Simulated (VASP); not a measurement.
# CdSe (P6_3mc) in VASP: further runs

Runs on CdSe. Level: LDA. Tasks: single point.

Program: VASP 6.6.1. These are calculated values, not measurements. Logs are shortened: lines on timing, memory, paths and dates and some standing lists are left out, and cuts for length are marked.

### 1 The cell of the first run

It takes space group P6_3mc (No. 186, hexagonal). Conventional cell: a = 4.295 Å, b = 4.295 Å, c = 6.873 Å, α = 90.00°, β = 90.00°, γ = 120.00°. Within 3.4 Å of Cd (site symmetry 3m) lie 4 Se at 2.61 Å. Se (site symmetry 3m) has 4 Cd at 2.61 Å within 3.4 Å.

### 2 Single point, LDA

File INCAR:

```
PREC = Accurate
ENCUT = 520
EDIFF = 1E-6
ISMEAR = 0
SIGMA = 0.01
LREAL = F
LASPH = T
NELM = 100
ALGO = Normal
ISIF = 2
LWAVE = F
LCHARG = F
NBANDS = 26
```

File KPOINTS:

```
regular mesh
0
Gamma
  6 6 4
```

File POSCAR:

```
CdSe
1.0
    4.2950000000      0.0000000000      0.0000000000
   -2.1475000000      3.7195791093      0.0000000000
    0.0000000000      0.0000000000      6.8728217684
Cd Se
2 2
Direct
    0.3333333333      0.6666666667     -0.0014314934
    0.6666666667      0.3333333333      0.4985685066
    0.3333333333      0.6666666667      0.3784314934
    0.6666666667      0.3333333333      0.8784314934
```

Potentials or basis: VASP PAW LDA potentials, release 64 (Cd, Se).

Run with:

```console
cat potpaw_LDA.64/Cd/POTCAR potpaw_LDA.64/Se/POTCAR > POTCAR
mpirun -np 1 vasp_std > vasp.out
```

OUTCAR:

```text
PREC = Accurate
   ENCUT = 520
   EDIFF = 1E-6
   ISMEAR = 0
   LREAL = F
   LASPH = T
   NELM = 100
   ISIF = 2

 ion  position               nearest neighbor table
   1  0.333  0.667  0.999-   3 2.61   4 2.61   4 2.61   4 2.61
   2  0.667  0.333  0.499-   4 2.61   3 2.61   3 2.61   3 2.61
   3  0.333  0.667  0.378-   1 2.61   2 2.61   2 2.61   2 2.61
   4  0.667  0.333  0.878-   2 2.61   1 2.61   1 2.61   1 2.61

  LATTYP: Found a hexagonal cell.
 ALAT       =     4.2950000000
 C/A-ratio  =     1.6001913314

  Lattice vectors:

 A1 = (   4.2950000000,   0.0000000000,   0.0000000000)
 A2 = (  -2.1475000000,   3.7195791093,   0.0000000000)
 A3 = (   0.0000000000,   0.0000000000,   6.8728217684)

Analysis of symmetry for initial positions (statically):
=====================================================================
 Subroutine PRICEL returns:
 Original cell was already a primitive cell.

 Routine SETGRP: Setting up the symmetry group for a
 hexagonal supercell.

 Subroutine GETGRP returns: Found 12 space group operations
 (whereof  6 operations were pure point group operations)
 out of a pool of 24 trial point group operations.

The static configuration has the point symmetry C_3v.
 The point group associated with its full space group is C_6v.

Analysis of symmetry for dynamics (positions and initial velocities):
=====================================================================
 Subroutine PRICEL returns:
 Original cell was already a primitive cell.

 Routine SETGRP: Setting up the symmetry group for a
 hexagonal supercell.

 Subroutine GETGRP returns: Found 12 space group operations
 (whereof  6 operations were pure point group operations)
 out of a pool of 24 trial point group operations.

The dynamic configuration has the point symmetry C_3v.
 The point group associated with its full space group is C_6v.

 Subroutine INISYM returns: Found 12 space group operations
 (whereof  6 operations are pure point group operations),
 and found     1 'primitive' translations

----------------------------------------------------------------------------------------
[... 86 lines left out ...]
   ICHARG =      2    charge: 1-file 2-atom 10-const
   ISPIN  =      1    spin polarized calculation?
   LNONCOLLINEAR =      F non collinear calculations
   LSORBIT =      F    spin-orbit coupling
   LASPH  =      T    aspherical Exc in radial PAW
   ENCUT  =  520.0 eV  38.22 Ry    6.18 a.u.   7.99  7.99 12.78*2*pi/ulx,y,z
   NELM   =    100;   NELMIN=  2; NELMDL= -5     # of ELM steps
   EDIFF  = 0.1E-05   stopping-criterion for ELM
   LREAL  =      F    real-space projection
   EDIFFG = 0.1E-04   stopping-criterion for IOM
   NSW    =      0    number of steps for IOM
   IBRION =     -1    ionic relax: 0-MD 1-quasi-New 2-CG
   NFREE  =      0    steps in history (QN), initial steepest desc. (CG)
   ISIF   =      2    stress and relaxation
   ISYM   =      2    0-nonsym 1-usesym 2-fastsym
   POTIM  = 0.5000    time-step for ionic-motion
   TEBEG  =    0.0;   TEEND  =   0.0 temperature during run
   PSTRESS=    0.0 pullay stress
   NELECT =      36.0000    total number of electrons
   NUPDOWN=      -1.0000    fix difference up-down
   EMIN   =  10.00;   EMAX   =-10.00  energy-range for DOS
   EFERMI =   0.00;   METHOD = LEGACY
   ISMEAR =     0;   SIGMA  =   0.01  broadening in eV -4-tet -1-fermi 0-gaus
   EFERMI_NEDOS =   21; number of points for ismear=-14 and -15
   IALGO  =     38    algorithm
   IMIX   =      4    mixing-type and parameters
     AMIX     =   0.40;   BMIX     =  1.00
     AMIX_MAG =   1.60;   BMIX_MAG =  1.00
  volume/ion in A,a.u.               =      27.45       185.24
  Fermi-wavevector in a.u.,A,eV,Ry     =   1.128873  2.133260 17.338634  1.274354
  Thomas-Fermi vector in A             =   2.265564
   LORBIT       =      0    0 simple, 1 ext, 2 COOP (PROOUT), +10 PAW based schemes
   GGA     = CA    functional components
   LHFCALC =     F    Hartree Fock is set to
   AEXX    =    0.0000 exact exchange contribution
   IVDW    =     0    specifies the selected vdW correction
   LEPSILON=     F    determine dielectric tensor
   LRPA    =     F    only Hartree local field effects (RPA)
 non-spin polarized calculation
 Gauss-broadening in eV      SIGMA  =   0.01
  energy-cutoff  :      520.00
  volume of cell :      109.80
 maximum number of plane-waves:      2974
 NGX is ok and might be reduce to    32
   NGX = 15   NGY = 15   NGZ = 25

 number of electron      35.9999994 magnetization

 Free energy of the ion-electron system (eV)
  ---------------------------------------------------
  ext. energy  EPLUGINS =         0.00000000
  ---------------------------------------------------
  free energy    TOTEN  =       -13.50956336 eV

  energy without entropy =      -13.50956336  energy(sigma->0) =      -13.50956336

 E-fermi :   1.0882     XC(G=0):  -9.3914

 val. band max:        1.0116877058   @ k =   0.0000   0.0000   0.0000
 cond. band min:       1.4963797232   @ k =   0.0000   0.0000   0.0000
 fundamental gap:      0.4846920174
 Fermi energy:         1.0881521292

 k-point     1 :       0.0000    0.0000    0.0000
  band No.  band energies     occupation
      1     -11.7728      2.00000
      2     -11.3523      2.00000
      3      -7.0079      2.00000
      4      -7.0079      2.00000
      5      -7.0061      2.00000
      6      -6.9359      2.00000
[... 598 lines left out ...]
     25       9.6399      0.00000
     26       9.7474      0.00000

------------------------ aborting loop because EDIFF is reached ----------------------------------------

  FORCE on cell =-STRESS in cart. coord.  units (eV):
  Direction    XX          YY          ZZ          XY          YZ          ZX
  --------------------------------------------------------------------------------------
  -------------------------------------------------------------------------------------
  Total       -0.3712523     -0.3712523      0.3020135      0.0000000      0.0000000      0.0000000
  in kB       -5.4173595     -5.4173595      4.4070185      0.0000000      0.0000000      0.0000000
  external PRESSURE =      -2.1425668 kB  Pullay stress =       0.0000000 kB

 VOLUME and BASIS-vectors are now :
 -----------------------------------------------------------------------------
  energy-cutoff  :      520.00
  volume of cell :      109.80
      direct lattice vectors                 reciprocal lattice vectors
     4.295000000  0.000000000  0.000000000     0.232828871  0.134423811  0.000000000
    -2.147500000  3.719579109  0.000000000     0.000000000  0.268847622  0.000000000
     0.000000000  0.000000000  6.872821768     0.000000000  0.000000000  0.145500645

 POSITION                                       TOTAL-FORCE (eV/Angst)
 -----------------------------------------------------------------------------------
     -0.00000      2.47972      6.86298        -0.000000      0.000000     -0.006995
      2.14750      1.23986      3.42657        -0.000000     -0.000000     -0.006995
     -0.00000      2.47972      2.60089        -0.000000     -0.000000      0.006995
      2.14750      1.23986      6.03730         0.000000     -0.000000      0.006995
 -----------------------------------------------------------------------------------
    total drift:                               -0.000000      0.000000     -0.000450

  FREE ENERGIE OF THE ION-ELECTRON SYSTEM (eV)
  ---------------------------------------------------
  free  energy   TOTEN  =       -13.5095633550 eV

  energy  without entropy=      -13.5095633550  energy(sigma->0) =      -13.50956336
```

It took 56 s on 1 thread of Intel Xeon 8259CL, shared host; peak memory 0.21 GiB.

What came out:

```
Free energy            : -13.5096 eV
Pressure               : -0.2 GPa
Largest force          : 0.007 eV/Å
Band gap on the k mesh : 0.48 eV
```

Forces on the atoms (eV/Å):
```
Cd   0.000  0.000 -0.007
Cd   0.000  0.000 -0.007
Se   0.000  0.000  0.007
Se   0.000  0.000  0.007
```

Caveat: semilocal functionals underestimate gaps, and a narrow one can read as zero.

[end of part 1 of 2]
